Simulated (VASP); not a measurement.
A VASP calculation is set up with these files.

File POSCAR:
```
BaTiO3
1
    4.0000000000     0.0000000000     0.0000000000
    0.0000000000     4.0000000000     0.0000000000
    0.0000000000     0.0000000000     4.0000000000
Ba Ti O
1 1 3
Direct
 -0.0071390000   0.0062030000   0.0032070000
  0.5031300000   0.5035860000   0.4881240000
  0.5098080000   0.0027710000   0.5083310000
  0.0029300000   0.4962750000   0.5020080000
  0.4912710000   0.4911650000  -0.0016700000
```

KPOINTS:
```
Automatic mesh
0
G
 7 7 7
```

### INCAR
```
SYSTEM = BaTiO3
PREC = Accurate
ENCUT = 400
EDIFF = 1E-6
NELM = 100
ALGO = Normal
LREAL = .FALSE.
LASPH = .TRUE.
ISMEAR = -1
SIGMA = 0.01
GGA = PE
LMAXMIX = 4
LWAVE = .FALSE.
LCHARG = .FALSE.
ISIF = 2
```

POTCAR, in this order: Ba_sv Ti_sv O (PBE.64 set). Program: vasp_std.

Write an equivalent input for Quantum ESPRESSO's pw.x.

One equivalent input (not run):
```
&CONTROL
  calculation = 'scf'
  pseudo_dir = './pseudo'
  outdir = './out'
  tprnfor = .true.
  tstress = .true.
/
&SYSTEM
  ibrav = 0
  nat = 5
  ntyp = 3
  ecutwfc = 84
  occupations = 'smearing'
  smearing = 'fermi-dirac'
  degauss = 0.000735
  input_dft = 'pbe'
/
&ELECTRONS
  conv_thr = 7.3e-08
  electron_maxstep = 100
/
ATOMIC_SPECIES
  Ba 137.327 Ba.upf
  Ti 47.867 Ti.upf
  O 15.999 O.upf
CELL_PARAMETERS angstrom
     4.0000000    0.0000000    0.0000000
     0.0000000    4.0000000    0.0000000
     0.0000000    0.0000000    4.0000000
ATOMIC_POSITIONS crystal
  Ba  -0.0071390  0.0062030  0.0032070
  Ti   0.5031300  0.5035860  0.4881240
  O    0.5098080  0.0027710  0.5083310
  O    0.0029300  0.4962750  0.5020080
  O    0.4912710  0.4911650 -0.0016700
K_POINTS automatic
  7 7 7 0 0 0
```
The two are equivalent in intent, not identical: the potentials are each code's own (VASP's PAW set, PseudoDojo norm-conserving files in pw.x), so ENCUT and ecutwfc are chosen apart and not converted; conv_thr bounds pw.x's estimated SCF error, while EDIFF bounds the energy change between steps.

The structure is a typed BaTiO3 crystal (Pm-3m). The cell was not relaxed at this level, atoms are displaced from their ideal sites.
